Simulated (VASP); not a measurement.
# A slab model of 1T-ZrS2 bilayer, AB

Aim: model 1T-ZrS2 bilayer, AB by a slab and find how far its highest filled level lies below the vacuum.

Main program and level: VASP 6.6.1; PBEsol with D3(BJ); plane waves and PAW (S, Zr_sv).

### 1. Starting point

The cell holds 6 atoms: 4 S and 2 Zr. Its edges and angles: a = 3.680 Å, b = 3.680 Å, c = 27.302 Å, α = 90.0°, β = 90.0°, γ = 120.0°. Vacuum lies along c.

### 2. Surface relaxation

The sheet's cell relaxes in its plane with the atoms, while the vacuum is kept.

INCAR

```
SYSTEM = ZrS2
PREC = Normal
ENCUT = 400
EDIFF = 1E-05
NELM = 120
ISMEAR = -1
SIGMA = 0.05
LREAL = .FALSE.
ALGO = Fast
GGA = PS
IVDW = 12
NBANDS = 30
LASPH = .TRUE.
LORBIT = 11
LWAVE = .FALSE.
LCHARG = .FALSE.
KPAR = 2
IBRION = 2
NSW = 40
ISIF = 3
EDIFFG = -0.02
POTIM = 0.4
IDIPOL = 3
LDIPOL = .TRUE.
DIPOL = 0.5 0.5 0.5
LATTICE_CONSTRAINTS = .TRUE. .TRUE. .FALSE.
```

POSCAR

```
ZrS2
1.0
    3.6800000000      0.0000000000      0.0000000000
   -1.8400000000      3.1869734859      0.0000000000
    0.0000000000      0.0000000000     27.3016082603
S Zr
4 2
Direct
    0.6666666667      0.3333333333      0.3296509097
    0.3333333333      0.6666666667      0.4450581817
    0.0000000000      0.0000000000      0.5549418183
    0.6666666667      0.3333333333      0.6703490903
    0.0000000000      0.0000000000      0.3873545457
    0.3333333333      0.6666666667      0.6126454543
```

KPOINTS

```
Automatic mesh
0
Gamma
12 12 1
0 0 0
```

The projector-augmented-wave data sets are S and Zr_sv (PBE family, release 64).

The run is started by

```
$ mpirun -np 2 vasp_std
```

What it wrote:

```text
[banner, memory and clock lines left out]
running    2 mpi-ranks, on    1 nodes
 distrk:  each k-point on    1 cores,    2 groups
 distr:  one band on    1 cores,    1 groups

 POSCAR found type information on POSCAR S Zr
 POSCAR found :  2 types and       6 ions
|                                                                             |
|               ----> ADVICE to this user running VASP <----                  |
|                                                                             |
|     You enforced a specific xc type in the INCAR file but a different       |
|     [... a line on the potential file left out ...]
|     I HOPE YOU KNOW WHAT YOU ARE DOING!                                     |
|                                                                             |

 LDA part: xc-table for (Slater+PW92), standard interpolation
 POSCAR, INCAR and KPOINTS ok, starting setup
 FFT: planning ... GRIDC
 FFT: planning ... GRID_SOFT
 FFT: planning ... GRID
 WAVECAR not read
 entering main loop
       N       E                     dE             d eps       ncg     rms          rms(c)
DAV:   1     0.359985966221E+03    0.35999E+03   -0.19298E+04  1364   0.108E+03
DAV:   2    -0.643051433996E+01   -0.36642E+03   -0.35756E+03  1554   0.289E+02
DAV:   3    -0.463734382862E+02   -0.39943E+02   -0.39528E+02  1692   0.838E+01
DAV:   4    -0.489214270097E+02   -0.25480E+01   -0.25436E+01  1864   0.200E+01
DAV:   5    -0.490190475115E+02   -0.97621E-01   -0.97604E-01  1636   0.293E+00    0.195E+01
RMM:   6    -0.445406914593E+02    0.44784E+01   -0.14159E+01  1327   0.143E+01    0.913E+00
RMM:   7    -0.446579738198E+02   -0.11728E+00   -0.57239E+00  1600   0.802E+00    0.416E+00
RMM:   8    -0.446144643126E+02    0.43510E-01   -0.11729E+00  1419   0.507E+00    0.198E+00
RMM:   9    -0.445713233165E+02    0.43141E-01   -0.42540E-01  1533   0.296E+00    0.983E-01
RMM:  10    -0.445759314332E+02   -0.46081E-02   -0.12219E-01  1708   0.142E+00    0.517E-01
RMM:  11    -0.445791967728E+02   -0.32653E-02   -0.52323E-02  1780   0.739E-01    0.444E-01
RMM:  12    -0.445827798426E+02   -0.35831E-02   -0.25141E-02  1787   0.500E-01    0.685E-01
RMM:  13    -0.445805586694E+02    0.22212E-02   -0.28147E-02  1611   0.855E-01    0.363E-01
RMM:  14    -0.445803748759E+02    0.18379E-03   -0.47190E-03  1569   0.385E-01    0.170E-01
RMM:  15    -0.445806354754E+02   -0.26060E-03   -0.26821E-03  1770   0.210E-01    0.150E-01
RMM:  16    -0.445808359603E+02   -0.20048E-03   -0.89693E-04  1711   0.151E-01    0.130E-01
RMM:  17    -0.445809136986E+02   -0.77738E-04   -0.51307E-04  1674   0.843E-02    0.608E-02
RMM:  18    -0.445810081252E+02   -0.94427E-04   -0.20709E-04  1387   0.501E-02    0.321E-02
RMM:  19    -0.445810869456E+02   -0.78820E-04   -0.12374E-04  1353   0.427E-02    0.409E-02
RMM:  20    -0.445810961454E+02   -0.91997E-05   -0.37847E-05  1070   0.287E-02
   1 F= -.46031357E+02 E0= -.46031310E+02  d E =-.460314E+02
 curvature:   0.00 expect dE= 0.000E+00 dE for cont linesearch  0.000E+00
 trial: gam= 0.00000 g(F)=  0.358E+00 g(S)=  0.791E+00 ort = 0.000E+00 (trialstep = 0.100E+01)
 search vector abs. value=  0.115E+01
 bond charge predicted
       N       E                     dE             d eps       ncg     rms          rms(c)
DAV:   1    -0.475957619494E+02   -0.30147E+01   -0.13418E+02  1140   0.775E+01    0.239E+01
RMM:   2    -0.453059647282E+02    0.22898E+01   -0.74112E+00  1275   0.170E+01    0.628E+00
RMM:   3    -0.447921925623E+02    0.51377E+00   -0.24200E+00  1276   0.905E+00    0.284E+00
RMM:   4    -0.448216920603E+02   -0.29499E-01   -0.73756E-01  1482   0.397E+00    0.242E+00
RMM:   5    -0.448443005383E+02   -0.22608E-01   -0.17289E-01  1648   0.172E+00    0.143E+00
RMM:   6    -0.448495596164E+02   -0.52591E-02   -0.47087E-02  1567   0.891E-01    0.142E+00
RMM:   7    -0.448530667943E+02   -0.35072E-02   -0.17908E-02  1584   0.699E-01    0.322E-01
RMM:   8    -0.448535304963E+02   -0.46370E-03   -0.10146E-02  1672   0.436E-01    0.150E-01
RMM:   9    -0.448541144501E+02   -0.58395E-03   -0.54900E-03  1748   0.246E-01    0.135E-01
RMM:  10    -0.448542472620E+02   -0.13281E-03   -0.13892E-03  1751   0.132E-01    0.158E-01
RMM:  11    -0.448542339941E+02    0.13268E-04   -0.47530E-04  1623   0.107E-01    0.105E-01
RMM:  12    -0.448542745810E+02   -0.40587E-04   -0.28005E-04  1527   0.843E-02    0.494E-02
RMM:  13    -0.448542908766E+02   -0.16296E-04   -0.11107E-04  1334   0.495E-02    0.422E-02
RMM:  14    -0.448543329921E+02   -0.42116E-04   -0.40645E-05  1123   0.333E-02    0.206E-02
RMM:  15    -0.448543575134E+02   -0.24521E-04   -0.23867E-05   987   0.265E-02    0.158E-02
RMM:  16    -0.448543697838E+02   -0.12270E-04   -0.19956E-05   895   0.253E-02    0.915E-03
RMM:  17    -0.448543779281E+02   -0.81443E-05   -0.19310E-05   873   0.203E-02
   2 F= -.46472056E+02 E0= -.46471708E+02  d E =-.440699E+00
[...]
WARNING in EDDRMM: call to ZHEGV failed, returncode =   6  3     19
[... from here on, the cycles between the ionic steps are left out ...]
   3 F= -.46512303E+02 E0= -.46512086E+02  d E =-.480946E+00
   4 F= -.46512154E+02 E0= -.46511947E+02  d E =-.480796E+00
[...]
WARNING in EDDRMM: call to ZHEGV failed, returncode =   8  4     21
[...]
WARNING in EDDRMM: call to ZHEGV failed, returncode =   6  3     11
   5 F= -.46543508E+02 E0= -.46543412E+02  d E =-.313542E-01
   6 F= -.46577797E+02 E0= -.46577788E+02  d E =-.656436E-01
   7 F= -.46578262E+02 E0= -.46578250E+02  d E =-.661084E-01
   8 F= -.46578241E+02 E0= -.46578228E+02  d E =-.660872E-01
   9 F= -.46579141E+02 E0= -.46579129E+02  d E =-.900394E-03
  10 F= -.46581266E+02 E0= -.46581252E+02  d E =-.302452E-02
  11 F= -.46582920E+02 E0= -.46582906E+02  d E =-.467872E-02
  12 F= -.46583099E+02 E0= -.46583085E+02  d E =-.179168E-03
  13 F= -.46583611E+02 E0= -.46583597E+02  d E =-.690999E-03
  14 F= -.46584618E+02 E0= -.46584605E+02  d E =-.169870E-02
  15 F= -.46586587E+02 E0= -.46586573E+02  d E =-.366674E-02
  16 F= -.46590300E+02 E0= -.46590286E+02  d E =-.737991E-02
  17 F= -.46596847E+02 E0= -.46596833E+02  d E =-.139275E-01
[...]
WARNING in EDDRMM: call to ZHEGV failed, returncode =   8  4     13
[...]
WARNING in EDDRMM: call to ZHEGV failed, returncode =   8  4     11
  18 F= -.46605857E+02 E0= -.46605842E+02  d E =-.229370E-01
  19 F= -.46600352E+02 E0= -.46600333E+02  d E =-.174318E-01
  20 F= -.46607941E+02 E0= -.46607926E+02  d E =-.250212E-01
  21 F= -.46614549E+02 E0= -.46614532E+02  d E =-.660847E-02
  22 F= -.46617273E+02 E0= -.46617253E+02  d E =-.933173E-02
  23 F= -.46617384E+02 E0= -.46617360E+02  d E =-.944315E-02
  24 F= -.46618218E+02 E0= -.46618197E+02  d E =-.102775E-01
  25 F= -.46618127E+02 E0= -.46618105E+02  d E =-.101864E-01
  26 F= -.46618242E+02 E0= -.46618220E+02  d E =-.103006E-01
  27 F= -.46618245E+02 E0= -.46618223E+02  d E =-.103036E-01
  28 F= -.46618314E+02 E0= -.46618293E+02  d E =-.697633E-04
 ZBRENT: can't locate minimum, use default step
 trial-energy change:   -0.000070  1 .order   -0.000059   -0.000053   -0.000065
 step:   2.1789(harm=  2.1789)  dis= 0.00705  next Energy=   -46.618554 (dE=-0.309E-03)
 bond charge predicted
       N       E                     dE             d eps       ncg     rms          rms(c)
DAV:   1    -0.450179247777E+02   -0.24239E-02   -0.17275E-01  1140   0.265E+00    0.228E-01
RMM:   2    -0.450182178974E+02   -0.29312E-03   -0.52204E-03  1250   0.494E-01    0.571E-02
RMM:   3    -0.450182783063E+02   -0.60409E-04   -0.11730E-03  1492   0.181E-01    0.759E-02
RMM:   4    -0.450182751065E+02    0.31997E-05   -0.15015E-04  1506   0.629E-02    0.394E-02
RMM:   5    -0.450182760966E+02   -0.99006E-06   -0.99828E-05  1391   0.415E-02
  29 F= -.46618421E+02 E0= -.46618401E+02  d E =-.176178E-03
 curvature: -17.02 expect dE=-0.492E-03 dE for cont linesearch -0.468E-04
 trial: gam=-0.08815 g(F)=  0.255E-04 g(S)=  0.338E-05 ort = 0.519E-04 (trialstep = 0.872E+00)
 search vector abs. value=  0.274E-04
 reached required accuracy - stopping structural energy minimisation
```

Wall time 13 min (2 MPI ranks of AMD EPYC 7R43, shared host); peak memory 0.55 GiB.

Lines that name or quote the potential files are left out of all logs, and their timing lines are given in words.

Parts of OUTCAR (step 2):

```text
ion  position               nearest neighbor table
   1  0.667  0.333  0.330-   5 2.64   5 2.65   5 2.65
   2  0.333  0.667  0.445-   5 2.64   5 2.65   5 2.65
   3  0.000  0.000  0.555-   6 2.64   6 2.65   6 2.65
   4  0.667  0.333  0.670-   6 2.64   6 2.64   6 2.65
   5  0.000  0.000  0.387-   1 2.64   2 2.64   2 2.65   1 2.65   1 2.65   2 2.65
   6  0.333  0.667  0.613-   4 2.64   3 2.64   4 2.64   3 2.65   3 2.65   4 2.65

  LATTYP: Found a hexagonal cell.
 ALAT       =     3.6800000000
 C/A-ratio  =     7.4189152881

 Subroutine GETGRP returns: Found 12 space group operations
 (whereof  6 operations were pure point group operations)

The static configuration has the point symmetry C_3v.
 The point group associated with its full space group is D_3d.

 Found     19 irreducible k-points:

   k-points           NKPTS =     19   k-points in BZ     NKDIM =     19   number of bands    NBANDS=     30

   dimension x,y,z NGX =    18 NGY =   18 NGZ =  140
   dimension x,y,z NGXF=    36 NGYF=   36 NGZF=  280

   ENCUT  =  400.0 eV  29.40 Ry    5.42 a.u.   6.00  6.00 44.52*2*pi/ulx,y,z

   NELECT =      48.0000    total number of electrons

 k-points in reciprocal lattice and weights: Automatic mesh
   0.00000000  0.00000000  0.00000000       0.007
   0.08333333 -0.00000000  0.00000000       0.042
   0.16666667  0.00000000  0.00000000       0.042
   0.25000000 -0.00000000  0.00000000       0.042
   0.33333333  0.00000000  0.00000000       0.042
   0.41666667  0.00000000  0.00000000       0.042
   0.50000000 -0.00000000  0.00000000       0.021
   0.08333333  0.08333333  0.00000000       0.042
   0.16666667  0.08333333  0.00000000       0.083
[...]
0.33333333  0.25000000  0.00000000       0.083
   0.33333333  0.33333333  0.00000000       0.014

 Edisp (eV)   -1.60281

 dipolmoment           0.000000      0.000000      0.000000 electrons x Angstroem

 average (electrostatic) potential at core
       1 -91.9209       2 -91.9669       3 -91.9669       4 -91.9209       5 -84.8973
       6 -84.8973

 E-fermi :  -1.1356

 k-point     1 :       0.0000    0.0000    0.0000
  band No.  band energies     occupation
    ...
     20      -1.8785      2.00000
     21      -1.5810      1.99973
     22      -1.5810      1.99973
     23      -1.4642      1.99721
     24      -1.4642      1.99721
     25       0.1022      0.00000
     26       0.1023      0.00000
     27       0.1239      0.00000
     28       0.1239      0.00000
     29       0.9640      0.00000
    ...

 k-point     2 :       0.0833   -0.0000    0.0000
  band No.  band energies     occupation
    ...
     20      -2.1389      2.00000
     21      -1.9695      2.00000
     22      -1.8100      2.00000
     23      -1.7528      1.99999
     24      -1.6844      1.99997
     25       0.1492      0.00000
     26       0.2129      0.00000
     27       0.3583      0.00000
     28       0.4120      0.00000
     29       1.0549      0.00000
    ...

 k-point     3 :       0.1667    0.0000    0.0000
  band No.  band energies     occupation
    ...
     20      -2.9992      2.00000
     21      -2.2640      2.00000
     22      -2.2053      2.00000
     23      -2.0698      2.00000
     24      -1.7203      1.99998
     25       0.0025      0.00000
     26       0.1662      0.00000
     27       0.8641      0.00000
     28       0.9391      0.00000
     29       1.3026      0.00000
    ...

 Edisp (eV)   -1.60014

  Total      -0.01621    -0.01621    -0.13060     0.00000     0.00000    -0.00000
  in kB      -0.08487    -0.08487    -0.68379     0.00000     0.00000    -0.00000
  external pressure =       -0.28 kB  Pullay stress =        0.00 kB

  energy-cutoff  :      400.00
  volume of cell :      306.00
      direct lattice vectors                 reciprocal lattice vectors
     3.597506652  0.000000000  0.000000000     0.277970299  0.160486227  0.000000000
    -1.798753326  3.115532151  0.000000000    -0.000000000  0.320972454  0.000000000
     0.000000000  0.000000000 27.301608260     0.000000000  0.000000000  0.036627879

 POSITION                                       TOTAL-FORCE (eV/Angst)
 -----------------------------------------------------------------------------------
      1.79875      1.03851      9.33232        -0.000000      0.000000      0.009575
     -0.00000      2.07702     12.25424        -0.000000      0.000000     -0.015451
      0.00000      0.00000     15.04737         0.000000      0.000000      0.015451
      1.79875      1.03851     17.96929        -0.000000     -0.000000     -0.009575
      0.00000      0.00000     10.79510        -0.000000      0.000000      0.000334
     -0.00000      2.07702     16.50651         0.000000     -0.000000     -0.000334
 -----------------------------------------------------------------------------------
    total drift:                                0.000000     -0.000000      0.000000

  FREE ENERGIE OF THE ION-ELECTRON SYSTEM (eV)
  ---------------------------------------------------
  free  energy   TOTEN  =       -46.6184207391 eV

  energy  without entropy=      -46.6183812252  energy(sigma->0) =      -46.61840098

 reached required accuracy - stopping structural energy minimisation

 vacuum level on the upper side and lower side of the slab         4.687         4.687

 total charge
# of ion       s       p       d       tot
------------------------------------------
    1        1.340   2.400   0.000   3.740
    2        1.343   2.398   0.000   3.741
    3        1.343   2.398   0.000   3.741
    4        1.340   2.400   0.000   3.740
    5        2.180   6.028   1.494   9.702
    6        2.180   6.028   1.494   9.702
--------------------------------------------------
tot          9.726  21.653   2.988  34.367

[... 3 further parts left out ...]
```

The gap is read on the k-mesh alone, so it is an upper bound where the band edges lie off the mesh. The PAW data sets were made with PBE, which is usual practice but a small mismatch for other functionals. The run keeps the 12 symmetry operations of its start, so it cannot find a distortion of lower symmetry.

Step by step (22 of 29):

| step | energy less that of the first step (eV) | largest force (eV/Å) | pressure (GPa) | volume (Å³) |
| --- | --- | --- | --- | --- |
| 1 | 0.0000 | 1.5583 | -4.36 | 320.19 |
| 2 | -0.4407 | 0.0892 | 1.15 | 288.70 |
| 4 | -0.4808 | 0.4811 | -0.37 | 295.66 |
| 5 | -0.5122 | 0.3631 | -0.31 | 298.17 |
| 6 | -0.5464 | 0.1084 | -0.16 | 305.77 |
| 8 | -0.5469 | 0.0613 | -0.20 | 304.80 |
| 9 | -0.5478 | 0.0547 | -0.17 | 304.71 |
| 10 | -0.5499 | 0.1289 | -0.09 | 304.44 |
| 12 | -0.5517 | 0.2828 | 0.03 | 303.92 |
| 13 | -0.5523 | 0.2848 | 0.03 | 303.96 |
| 14 | -0.5533 | 0.2838 | 0.03 | 304.04 |
| 16 | -0.5589 | 0.2943 | -0.05 | 304.50 |
| 17 | -0.5655 | 0.3006 | -0.13 | 305.12 |
| 18 | -0.5745 | 0.3256 | -0.27 | 306.36 |
| 20 | -0.5766 | 0.3488 | -0.36 | 307.13 |
| 21 | -0.5832 | 0.2001 | -0.23 | 306.53 |
| 22 | -0.5859 | 0.1107 | -0.13 | 306.10 |
| 24 | -0.5869 | 0.0442 | -0.03 | 305.73 |
| 25 | -0.5868 | 0.0205 | 0.01 | 305.51 |
| 26 | -0.5869 | 0.0344 | -0.01 | 305.64 |
| 28 | -0.5870 | 0.0314 | -0.01 | 305.75 |
| 29 | -0.5871 | 0.0155 | -0.03 | 306.00 |

| cell as run | before | after | change |
| --- | --- | --- | --- |
| a (Å) | 3.680 | 3.598 | -2.2 % |
| b (Å) | 3.680 | 3.598 | -2.2 % |

The atoms that moved most (Å, along periodic axes as changes of fractional coordinates times the final cell, across vacuum about the mean position):

| atom | dx | dy | dz | length |
| --- | --- | --- | --- | --- |
| S1 | 0.000 | 0.000 | 0.332 | 0.332 |
| S4 | 0.000 | 0.000 | -0.332 | 0.332 |
| Zr6 | 0.000 | 0.000 | -0.220 | 0.220 |
| Zr5 | 0.000 | 0.000 | 0.220 | 0.220 |
| S2 | 0.000 | 0.000 | 0.103 | 0.103 |
| S3 | 0.000 | 0.000 | -0.103 | 0.103 |

Final coordinates:

```xyz
6
Lattice="3.5975 0.0000 0.0000 -1.7988 3.1155 0.0000 0.0000 0.0000 27.3016" Properties=species:S:1:pos:R:3
S     1.7988    1.0385    9.3323
S     0.0000    2.0770   12.2542
S     0.0000    0.0000   15.0474
S     1.7988    1.0385   17.9693
Zr    0.0000    0.0000   10.7951
Zr    0.0000    2.0770   16.5065
```

Numbers from this step:

- electronic cycles: 235
- electrons: 48
- free energy (TOTEN): -46.62 eV
- Fermi energy: -1.136 eV
- metallic: no
- dipole moment: 0, 0, 0 e·Å
- gap on the k-mesh: 0.6918 eV
- least direct gap on the k-mesh: 1.566 eV

The run ended after 29 ionic steps, 0.587 eV below its first step, once forces and stress met EDIFFG = -0.02.

[end of part 1 of 3]

[Lines on the potential files, build, host, timing and source positions are cut from VASP's logs without a mark.]

[Logs are printed without paths, hosts, clocks, repeated set-up lines and the standing remarks that a program may print on its own settings, such as how far it seeks lower states.]

[Hosts, paths, dates, database ids (printed as entryN), source tags and the programs' standing remarks are cut or masked in the printed files.]

[Runs that stopped without an error message from VASP are left out.]

[In band tables of VASP the shares of atoms and orbitals are scaled to a sum of 1 inside the atoms' spheres.]
